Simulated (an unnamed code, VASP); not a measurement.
# CuNi (Cu-Ni stack, (111) layers) in two plane-wave programs, part 2 of 2

Wanted: the spread between two codes on one cell, functional and k mesh. The cell is taken from a series of runs on this material, whose earlier steps may have relaxed, scaled, displaced or heated it; both programs get it as it stands.

VASP 6.6.1 and the unnamed code.

So far: Starting point; the unnamed code: zone-centre phonons, PBEsol.

### 3. VASP: zone-centre phonons, PBEsol

Level of this step: PBEsol, no spin polarisation; plane waves and PAW (Cu, Ni) (VASP).

The same cell, functional, mesh and smearing now go to VASP, with its own data sets.

Lines of VASP's logs that name or quote its potential files are left out.

Input file INCAR:

```
SYSTEM = CuNi
PREC = Accurate
ENCUT = 600
EDIFF = 1E-08
NELM = 120
ISMEAR = 1
SIGMA = 0.2
LREAL = .FALSE.
ALGO = Normal
GGA = PS
NBANDS = 16
LASPH = .TRUE.
LORBIT = 11
LWAVE = .FALSE.
LCHARG = .FALSE.
ISIF = 2
IBRION = 8
GGA_COMPAT = .FALSE.
NELMDL = -8
```

Input file POSCAR:

```
CuNi
1.0
    2.4049352855      0.0000000000      0.0000000000
   -1.2024676428      2.0827350517      0.0000000000
    0.0000000000      0.0000000000     27.8645450283
Cu Ni
1 1
Direct
    0.0000000000      0.0000000000      0.1974495691
    0.3333333333      0.6666666667      0.2702512309
```

Input file KPOINTS:

```
Automatic mesh
0
Gamma
12 12 1
0 0 0
```

The projector-augmented-wave data sets are Cu and Ni (PBE family, release 64).

The run is started by

```console
mpirun -np 1 vasp_std
```

Numbers of over 12 decimals in the logs are rounded to 6 here.

What it wrote:

```text
[banner, memory and clock lines left out]
running    1 mpi-ranks, on    1 nodes
 distrk:  each k-point on    1 cores,    1 groups
 distr:  one band on    1 cores,    1 groups

 POSCAR found type information on POSCAR CuNi
 POSCAR found :  2 types and       2 ions
|                                                                             |
|               ----> ADVICE to this user running VASP <----                  |
|                                                                             |
|     You enforced a specific xc type in the INCAR file but a different       |
|     [... a line on the potential file left out ...]
|     I HOPE YOU KNOW WHAT YOU ARE DOING!                                     |
|                                                                             |

 LDA part: xc-table for (Slater+PW92), standard interpolation
 POSCAR, INCAR and KPOINTS ok, starting setup
 FFT: planning ... GRIDC
 FFT: planning ... GRID_SOFT
 FFT: planning ... GRID
 WAVECAR not read
 entering main loop
       N       E                     dE             d eps       ncg     rms          rms(c)
DAV:   1     0.133533058796E+03    0.13353E+03   -0.87518E+03   608   0.126E+03
DAV:   2    -0.577985337151E+01   -0.13931E+03   -0.13119E+03   616   0.263E+02
DAV:   3    -0.110036433878E+02   -0.52238E+01   -0.51413E+01   768   0.706E+01
DAV:   4    -0.111212731145E+02   -0.11763E+00   -0.11697E+00   776   0.120E+01
DAV:   5    -0.111246910675E+02   -0.34180E-02   -0.34178E-02   960   0.159E+00
DAV:   6    -0.111247257488E+02   -0.34681E-04   -0.34681E-04   864   0.145E-01
DAV:   7    -0.111247272423E+02   -0.14935E-05   -0.14934E-05   936   0.253E-02
DAV:   8    -0.111247272696E+02   -0.27358E-07   -0.27118E-07   856   0.320E-03    0.126E+01
DAV:   9    -0.103393101318E+02    0.78542E+00   -0.26099E+01   880   0.171E+02    0.688E+00
DAV:  10    -0.933062878198E+01    0.10087E+01   -0.61793E+00   848   0.806E+01    0.485E+00
DAV:  11    -0.923924687800E+01    0.91382E-01   -0.33621E+00   920   0.553E+01    0.289E+00
DAV:  12    -0.920619354094E+01    0.33053E-01   -0.10286E+00   872   0.343E+01    0.219E+00
DAV:  13    -0.914479833246E+01    0.61395E-01   -0.43446E-01   808   0.246E+01    0.250E-01
DAV:  14    -0.914545547953E+01   -0.65715E-03   -0.27151E-02   768   0.199E+00    0.136E-01
[...]
DAV:  24    -0.914502399195E+01   -0.13721E-04   -0.68999E-07   816   0.834E-03    0.739E-04
DAV:  25    -0.914503373609E+01   -0.97441E-05   -0.66181E-07   736   0.412E-03    0.561E-04
DAV:  26    -0.914503611257E+01   -0.23765E-05   -0.79372E-08   768   0.372E-03    0.117E-04
DAV:  27    -0.914503740406E+01   -0.12915E-05   -0.44262E-08   608   0.108E-03    0.210E-04
DAV:  28    -0.914503760238E+01   -0.19832E-06   -0.52138E-09   664   0.223E-03    0.354E-05
DAV:  29    -0.914503767748E+01   -0.75100E-07   -0.15013E-09   608   0.440E-04    0.388E-05
DAV:  30    -0.914503769261E+01   -0.15127E-07   -0.27677E-10   584   0.218E-04    0.209E-05
DAV:  31    -0.914503769902E+01   -0.64151E-08   -0.70906E-11   584   0.205E-04
   1 F= -.91450377E+01 E0= -.91486385E+01  d E =0.108023E-01
 Linear response reoptimize wavefunctions to high precision
DAV:   1    -0.914503770228E+01   -0.32592E-08   -0.23770E-11   616   0.587E-05
DAV:   2    -0.914503770225E+01    0.30923E-10    0.49194E-12   520   0.355E-05
 Linear response DOF=           4
 Linear response progress:
  Degree of freedom:   1/  4
       N       E                     dE             d eps       ncg     rms          rms(c)
RMM:   1    -0.223541487894E+00   -0.22354E+00   -0.69932E-02  3442   0.500E+00
RMM:   2    -0.230693330512E+00   -0.71518E-02   -0.27894E-02  3159   0.193E+00    0.115E-01
RMM:   3    -0.230535332411E+00    0.15800E-03   -0.94006E-04  3538   0.320E-01    0.751E-02
RMM:   4    -0.230172492405E+00    0.36284E-03   -0.55543E-04  3769   0.186E-01    0.222E-02
RMM:   5    -0.230164679434E+00    0.78130E-05   -0.29331E-05  3423   0.389E-02    0.973E-03
RMM:   6    -0.230142926252E+00    0.21753E-04   -0.21039E-06  3422   0.190E-02    0.120E-02
RMM:   7    -0.230115382086E+00    0.27544E-04   -0.10950E-06  3294   0.160E-02    0.378E-03
RMM:   8    -0.230094453667E+00    0.20928E-04   -0.14690E-06  3920   0.109E-02    0.708E-04
RMM:   9    -0.230095171796E+00   -0.71813E-06   -0.63019E-08  3673   0.297E-03    0.570E-04
RMM:  10    -0.230097339685E+00   -0.21679E-05   -0.97068E-09  4336   0.973E-04    0.377E-04
RMM:  11    -0.230100534213E+00   -0.31945E-05   -0.16318E-09  4110   0.392E-04    0.131E-04
RMM:  12    -0.230102456115E+00   -0.19219E-05   -0.73526E-10  4205   0.302E-04    0.576E-05
RMM:  13    -0.230102086799E+00    0.36932E-06   -0.11677E-10  4097   0.772E-05    0.270E-05
RMM:  14    -0.230101739798E+00    0.34700E-06    0.36341E-11  4339   0.501E-05    0.335E-06
RMM:  15    -0.230101716384E+00    0.23414E-07    0.32206E-11  4495   0.194E-05    0.393E-06
RMM:  16    -0.230101747033E+00   -0.30648E-07    0.42315E-11  4211   0.123E-05    0.144E-06
RMM:  17    -0.230101762628E+00   -0.15595E-07    0.49516E-11  4051   0.112E-05    0.265E-07
RMM:  18    -0.230101760239E+00    0.23886E-08    0.52076E-11  3428   0.101E-05    0.146E-07
 first order change of Fermi-energy   0.18542E-03
 force on displaced ion       1 direction 1 :  -0.961   0.000   0.000
 Linear response progress:
  Degree of freedom:   2/  4
       N       E                     dE             d eps       ncg     rms          rms(c)
RMM:   1    -0.268315944337E+00   -0.26832E+00   -0.97100E-02   936   0.539E+00
RMM:   2    -0.272890346296E+00   -0.45744E-02   -0.21047E-02   788   0.188E+00    0.174E-01
RMM:   3    -0.274797315209E+00   -0.19070E-02   -0.27258E-03   830   0.731E-01    0.386E-01
RMM:   4    -0.273419477346E+00    0.13778E-02   -0.14250E-03   813   0.628E-01    0.983E-02
RMM:   5    -0.273951694013E+00   -0.53222E-03   -0.29442E-04   889   0.249E-01    0.183E-02
RMM:   6    -0.273922777555E+00    0.28916E-04   -0.71165E-05   896   0.126E-01    0.178E-02
RMM:   7    -0.273914559751E+00    0.82178E-05   -0.18892E-05   907   0.562E-02    0.108E-02
RMM:   8    -0.273904750952E+00    0.98088E-05   -0.32111E-06   912   0.204E-02    0.245E-03
RMM:   9    -0.273895909119E+00    0.88418E-05   -0.57748E-07   984   0.799E-03    0.157E-03
RMM:  10    -0.273890730791E+00    0.51783E-05   -0.15500E-07   956   0.439E-03    0.488E-04
RMM:  11    -0.273888129133E+00    0.26017E-05   -0.23768E-08  1057   0.152E-03    0.280E-04
RMM:  12    -0.273886748649E+00    0.13805E-05   -0.27179E-09  1062   0.625E-04    0.744E-05
RMM:  13    -0.273887089761E+00   -0.34111E-06   -0.17217E-09  1076   0.264E-04    0.462E-05
RMM:  14    -0.273887142198E+00   -0.52436E-07   -0.82777E-09   940   0.384E-04    0.808E-05
RMM:  15    -0.273887177754E+00   -0.35557E-07   -0.10470E-09  1121   0.126E-04    0.480E-05
RMM:  16    -0.273887146176E+00    0.31578E-07   -0.97506E-10   935   0.140E-04    0.121E-05
RMM:  17    -0.273887186945E+00   -0.40769E-07   -0.41267E-11  1132   0.526E-05    0.132E-05
RMM:  18    -0.273887198412E+00   -0.11467E-07    0.23974E-10   952   0.544E-05    0.731E-06
RMM:  19    -0.273887189229E+00    0.91833E-08   -0.15273E-10  1073   0.350E-05    0.327E-06
 first order change of Fermi-energy   0.47326E+00
 force on displaced ion       1 direction 3 :  -0.000   0.000  -5.761
 Linear response progress:
  Degree of freedom:   3/  4
       N       E                     dE             d eps       ncg     rms          rms(c)
RMM:   1    -0.173703342016E+00   -0.17370E+00   -0.89953E-02  3885   0.279E+00
RMM:   2    -0.173265371269E+00    0.43797E-03   -0.44445E-03  3285   0.101E+00    0.109E-01
RMM:   3    -0.172874475896E+00    0.39090E-03   -0.94520E-04  3579   0.330E-01    0.696E-02
RMM:   4    -0.172520211229E+00    0.35426E-03   -0.27711E-04  3734   0.134E-01    0.726E-03
RMM:   5    -0.172541672138E+00   -0.21461E-04   -0.84670E-06  3671   0.304E-02    0.825E-03
RMM:   6    -0.172540101452E+00    0.15707E-05   -0.16194E-06  3331   0.182E-02    0.563E-03
RMM:   7    -0.172541491898E+00   -0.13904E-05   -0.43873E-07  3476   0.969E-03    0.849E-04
RMM:   8    -0.172540483496E+00    0.10084E-05   -0.17904E-07  3944   0.490E-03    0.553E-04
RMM:   9    -0.172539269698E+00    0.12138E-05   -0.35965E-08  3988   0.194E-03    0.208E-04
RMM:  10    -0.172538037973E+00    0.12317E-05   -0.55228E-09  4353   0.629E-04    0.110E-04
RMM:  11    -0.172537098661E+00    0.93931E-06   -0.84152E-10  4281   0.233E-04    0.332E-05
RMM:  12    -0.172537219654E+00   -0.12099E-06    0.42699E-11  4347   0.916E-05    0.830E-06
RMM:  13    -0.172537249097E+00   -0.29443E-07   -0.77909E-11  4690   0.340E-05    0.386E-06
RMM:  14    -0.172537248646E+00    0.45139E-09    0.67834E-12  4233   0.141E-05    0.181E-06
 first order change of Fermi-energy   0.35272E-03
 force on displaced ion       2 direction 1 :  -0.939   0.000  -0.000
 Linear response progress:
  Degree of freedom:   4/  4
       N       E                     dE             d eps       ncg     rms          rms(c)
RMM:   1    -0.218386437415E+00   -0.21839E+00   -0.95414E-02   933   0.395E+00
RMM:   2    -0.219536739908E+00   -0.11503E-02   -0.89971E-03   850   0.134E+00    0.193E-01
RMM:   3    -0.219963280000E+00   -0.42654E-03   -0.18371E-03   950   0.509E-01    0.223E-01
RMM:   4    -0.220051163855E+00   -0.87884E-04   -0.95799E-04   796   0.461E-01    0.161E-01
RMM:   5    -0.220278445964E+00   -0.22728E-03   -0.18493E-04   925   0.185E-01    0.278E-02
RMM:   6    -0.220274770293E+00    0.36757E-05   -0.61859E-05   945   0.983E-02    0.115E-02
RMM:   7    -0.220273569646E+00    0.12006E-05   -0.44249E-06   959   0.253E-02    0.588E-03
RMM:   8    -0.220264620806E+00    0.89488E-05   -0.13449E-06   914   0.141E-02    0.124E-03
RMM:   9    -0.220258118458E+00    0.65023E-05   -0.53665E-07  1032   0.702E-03    0.897E-04
RMM:  10    -0.220256939454E+00    0.11790E-05   -0.75353E-08  1047   0.262E-03    0.571E-04
RMM:  11    -0.220254962010E+00    0.19774E-05   -0.29089E-08   920   0.169E-03    0.156E-04
RMM:  12    -0.220255345151E+00   -0.38314E-06   -0.80444E-09  1085   0.787E-04    0.922E-05
RMM:  13    -0.220255544502E+00   -0.19935E-06   -0.17127E-08  1006   0.542E-04    0.727E-05
RMM:  14    -0.220255646426E+00   -0.10192E-06   -0.34169E-09  1135   0.243E-04    0.566E-05
RMM:  15    -0.220255631954E+00    0.14472E-07   -0.24084E-09  1013   0.175E-04    0.227E-05
RMM:  16    -0.220255718477E+00   -0.86523E-07   -0.15471E-09  1124   0.106E-04    0.147E-05
RMM:  17    -0.220255761600E+00   -0.43123E-07   -0.10559E-09  1003   0.868E-05    0.134E-05
RMM:  18    -0.220255737346E+00    0.24254E-07   -0.88109E-11  1121   0.415E-05    0.799E-06
RMM:  19    -0.220255731631E+00    0.57148E-08    0.71507E-11   990   0.426E-05    0.464E-06
 first order change of Fermi-energy  -0.47281E+00
 force on displaced ion       2 direction 3 :   0.000   0.000  -5.741
 Linear response finished
```

Hardware: 1 MPI rank of Intel Xeon 6975P-C (Granite Rapids), shared host.

From OUTCAR (step 3):

```text
ion  position               nearest neighbor table
   1  0.000  0.000  0.197-   2 2.46   2 2.46   2 2.46
   2  0.333  0.667  0.270-   1 2.46   1 2.46   1 2.46

  LATTYP: Found a hexagonal cell.
 ALAT       =     2.4049352855
 C/A-ratio  =    11.5864011794

 Subroutine GETGRP returns: Found  6 space group operations
 (whereof  6 operations were pure point group operations)

The static configuration has the point symmetry C_3v.

 Found     19 irreducible k-points:

   k-points           NKPTS =     19   k-points in BZ     NKDIM =     19   number of bands    NBANDS=     16

   dimension x,y,z NGX =    20 NGY =   20 NGZ =  224
   dimension x,y,z NGXF=    40 NGYF=   40 NGZF=  448

   ENCUT  =  600.0 eV  44.10 Ry    6.64 a.u.   4.80  4.80 55.65*2*pi/ulx,y,z

   NELECT =      21.0000    total number of electrons

 k-points in reciprocal lattice and weights: Automatic mesh
   0.00000000  0.00000000  0.00000000       0.007
   0.08333333  0.00000000  0.00000000       0.042
   0.16666667  0.00000000  0.00000000       0.042
   0.25000000  0.00000000  0.00000000       0.042
   0.33333333  0.00000000  0.00000000       0.042
   0.41666667  0.00000000  0.00000000       0.042
   0.50000000  0.00000000  0.00000000       0.021
   0.08333333  0.08333333  0.00000000       0.042
   0.16666667  0.08333333  0.00000000       0.083
[...]
0.33333333  0.25000000  0.00000000       0.083
   0.33333333  0.33333333  0.00000000       0.014

 average (electrostatic) potential at core
       1 -73.7310       2 -93.5980

  Total        0.1298932      0.1298932     -0.0089171     -0.0000000      0.0000000      0.0000000
  in kB        1.4911025      1.4911025     -0.1023637     -0.0000000      0.0000000      0.0000000
  external PRESSURE =       0.9599471 kB  Pullay stress =       0.0000000 kB

  energy-cutoff  :      600.00
  volume of cell :      139.57
      direct lattice vectors                 reciprocal lattice vectors
     2.404935286  0.000000000  0.000000000     0.415811605  0.240068942  0.000000000
    -1.202467643  2.082735052  0.000000000     0.000000000  0.480137884  0.000000000
     0.000000000  0.000000000 27.864545028     0.000000000  0.000000000  0.035887900

 POSITION                                       TOTAL-FORCE (eV/Angst)
 -----------------------------------------------------------------------------------
      0.00000      0.00000      5.50184         0.000000      0.000000     -0.000539
     -0.00000      1.38849      7.53043        -0.000000     -0.000000      0.000539
 -----------------------------------------------------------------------------------
    total drift:                               -0.000000      0.000000      0.000156

 Eigenvectors and eigenvalues of the dynamical matrix
 ----------------------------------------------------

   1 f  =    6.787105 THz    42.644636 2PiTHz  226.393439 cm-1    28.069196 meV
             X         Y         Z           dx          dy          dz
      0.000000  0.000000  5.501842     0.000000   -0.000000   -0.693566
     -0.000000  1.388490  7.530428     0.000000    0.000000    0.720393

   2 f  =    2.758447 THz    17.331835 2PiTHz   92.011896 cm-1    11.408016 meV
             X         Y         Z           dx          dy          dz
      0.000000  0.000000  5.501842     0.495808   -0.490069   -0.000000
     -0.000000  1.388490  7.530428    -0.509898    0.503995   -0.000000

   3 f  =    2.758447 THz    17.331835 2PiTHz   92.011896 cm-1    11.408016 meV
             X         Y         Z           dx          dy          dz
      0.000000  0.000000  5.501842     0.490069    0.495808    0.000000
     -0.000000  1.388490  7.530428    -0.503995   -0.509898    0.000000

   4 f/i=    0.006093 THz     0.038283 2PiTHz    0.203237 cm-1     0.025198 meV
             X         Y         Z           dx          dy          dz
      0.000000  0.000000  5.501842     0.000000   -0.000000    0.720393
     -0.000000  1.388490  7.530428     0.000000   -0.000000    0.693566

   5 f/i=    0.016164 THz     0.101563 2PiTHz    0.539183 cm-1     0.066850 meV
             X         Y         Z           dx          dy          dz
      0.000000  0.000000  5.501842     0.540750    0.470740    0.000000
     -0.000000  1.388490  7.530428     0.525808    0.457733    0.000000

   6 f/i=    0.016164 THz     0.101563 2PiTHz    0.539183 cm-1     0.066850 meV
             X         Y         Z           dx          dy          dz
      0.000000  0.000000  5.501842    -0.470740    0.540750    0.000000
     -0.000000  1.388490  7.530428    -0.457733    0.525808    0.000000

 ELASTIC MODULI CONTR FROM IONIC RELAXATION (kBar)
 Direction    XX          YY          ZZ          XY          YZ          ZX
 --------------------------------------------------------------------------------
 XX         -48.0661    -27.5233   -101.7686      0.0000     26.1930     -0.0000
 YY         -27.5233    -48.0661   -101.7686      0.0000    -26.1930      0.0000
 ZZ        -101.7686   -101.7686   -274.0293      0.0000     -0.0000      0.0000
 XY           0.0000      0.0000      0.0000    -10.2714      0.0000      4.1993
 YZ          26.1930    -26.1930     -0.0000      0.0000    -66.7944      0.0000
 ZX          -0.0000      0.0000      0.0000      4.1993      0.0000     -1.7168
 --------------------------------------------------------------------------------
```

This run has no spin polarisation, so a moment on Ni, if there is one, isn't seen. Its electron count is odd, so without a moment it is a metal by construction.

### 4. Comparison

Known differences besides the potentials themselves: the unnamed code cuts the interaction across the vacuum, VASP repeats the sheet without a dipole correction; VASP's run holds the zone centre alone; the data sets hold 37 valence electrons in the unnamed code (on its PAW soft_1 files) and 21 in VASP; the cutoff is 420 eV in the unnamed code and 600 eV in VASP; the unnamed code makes its cores anew for this functional, VASP keeps those of its PBE data sets. Total energies have different zeros and are not compared.

Both answers:

```csv
quantity,unnamed code,VASP,difference
optical mode 1 to 2 (cm⁻¹),89.7,92.0,-2.56 %
optical mode 3 (cm⁻¹),226.6,226.4,+0.07 %
```

Modes are paired by rising frequency, not by their patterns, so a pair may set unlike modes beside each other; they are those without the splitting of longitudinal modes. Where the cell holds vacuum, a pressure given here is an average over it and none of the material.

### 5. Summary of results

```yaml
r_m_s_difference_of_the_optical_zone_centre_modes_each_program_s_sorted_by_frequency_zone_centre_phonons_pbesol: 1.9 cm⁻¹
difference_in_optical_mode_1_to_2_zone_centre_phonons_pbesol: -2.6 %
```

In words: The r.m.s. difference of the optical zone-centre modes, each program's sorted by frequency is 1.9 cm⁻¹ (zone-centre phonons, PBEsol). The data sets hold unlike numbers of valence electrons (37 in the unnamed code and 21 in VASP), so part of the differences may come from the potentials. Among the rows given in per cent, the largest difference of the zone-centre phonons, PBEsol pair is in optical mode 1 to 2, -2.6 %. Such differences can come from data sets, numerical settings and the points named under the comparisons, not from the functional's error against experiment.

[Lines on the potential files, build, host, timing and source positions are cut from VASP's logs without a mark.]

[Logs are printed without paths, hosts, clocks, repeated set-up lines and the standing remarks that a program may print on its own settings, such as how far it seeks lower states.]

[Hosts, paths, dates, database ids (printed as entryN), source tags and the programs' standing remarks are cut or masked in the printed files.]

[VASP runs that did not converge can be left out without a line of their own.]
